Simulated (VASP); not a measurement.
Level of theory: PBE GGA, VASP's PBE PAW potentials (set 64) (plane waves; VASP).

VASP input:

### INCAR
```
# general
SYSTEM  = Yb
PREC    = Accurate
ENCUT   = 500
LREAL   = .FALSE.
LASPH   = .TRUE.

# electronic loop
EDIFF   = 1E-6
NELM    = 100
ALGO    = Normal
LMAXMIX = 6

# smearing
ISMEAR  = 1
SIGMA   = 0.1

# functional
GGA     = PE

# ions
ISIF    = 2

# output
LWAVE   = .FALSE.
LCHARG  = .FALSE.
```

**KPOINTS**
```
Automatic mesh
0
Gamma
10 10 10
```

### POSCAR
```
Yb
1
    0.0000000000     2.7948000000     2.7948000000
    2.7948000000     0.0000000000     2.7948000000
    2.7948000000     2.7948000000     0.0000000000
Yb
1
Direct
  0.0000000000   0.0000000000   0.0000000000
```

POTCAR, in this order: Yb_2 (PBE.64 set). Program: vasp_std.

The run wrote:

**OSZICAR**
```
       N       E                     dE             d eps       ncg     rms          rms(c)
DAV:   1     0.240968340508E+01    0.24097E+01   -0.41715E+03   800   0.812E+02
DAV:   2    -0.141156863893E+01   -0.38213E+01   -0.37673E+01   960   0.465E+01
DAV:   3    -0.143665638988E+01   -0.25088E-01   -0.25050E-01  1088   0.428E+00
DAV:   4    -0.143672809750E+01   -0.71708E-04   -0.71708E-04  1056   0.197E-01
DAV:   5    -0.143672813178E+01   -0.34286E-07   -0.34389E-07  1032   0.445E-03    0.720E+00
DAV:   6    -0.144506128145E+01   -0.83331E-02   -0.13510E-03   920   0.342E-01    0.432E+00
DAV:   7    -0.144995113539E+01   -0.48899E-02   -0.29640E-03   936   0.533E-01    0.549E-02
DAV:   8    -0.144998019648E+01   -0.29061E-04   -0.73774E-05   880   0.835E-02    0.139E-02
DAV:   9    -0.144998462879E+01   -0.44323E-05   -0.70012E-06  1088   0.270E-02    0.381E-03
DAV:  10    -0.144998343642E+01    0.11924E-05   -0.31275E-06   768   0.140E-02    0.325E-03
DAV:  11    -0.144998350059E+01   -0.64164E-07   -0.96404E-08   400   0.281E-03
   1 F= -.14499835E+01 E0= -.14495422E+01  d E =-.132396E-02
```

**OUTCAR**
```
------------------------ aborting loop because EDIFF is reached ----------------------------------------
  FORCE on cell =-STRESS in cart. coord.  units (eV):
  Direction    XX          YY          ZZ          XY          YZ          ZX
  --------------------------------------------------------------------------------------
  Total       -0.3046008     -0.3046008     -0.3046008     -0.0000000      0.0000000     -0.0000000
  in kB      -11.1778795    -11.1778795    -11.1778795     -0.0000000      0.0000000     -0.0000000
  external PRESSURE =     -11.1778795 kB  Pullay stress =       0.0000000 kB
  volume of cell :       43.66
      direct lattice vectors                 reciprocal lattice vectors
     0.000000000  2.794800000  2.794800000    -0.178903678  0.178903678  0.178903678
     2.794800000  0.000000000  2.794800000     0.178903678 -0.178903678  0.178903678
     2.794800000  2.794800000  0.000000000     0.178903678  0.178903678 -0.178903678
 POSITION                                       TOTAL-FORCE (eV/Angst)
 -----------------------------------------------------------------------------------
      0.00000      0.00000      0.00000         0.000000     -0.000000      0.000000
 -----------------------------------------------------------------------------------
    total drift:                               -0.000000     -0.000000      0.000000
  FREE ENERGIE OF THE ION-ELECTRON SYSTEM (eV)
  ---------------------------------------------------
  free  energy   TOTEN  =        -1.4499835006 eV

  energy  without entropy=       -1.4486595418  energy(sigma->0) =       -1.44954218
```
(Selected blocks of OUTCAR.)

The 4f electrons are frozen in the core of the potential, which treats Yb as divalent with a filled, non-magnetic 4f shell, so the 4f levels are missing from the bands.

The compound is Yb in the fcc structure. The cell was not relaxed at this level. The run is one of a series of settings (ENCUT = 500 against the base run), some of them coarse on purpose.
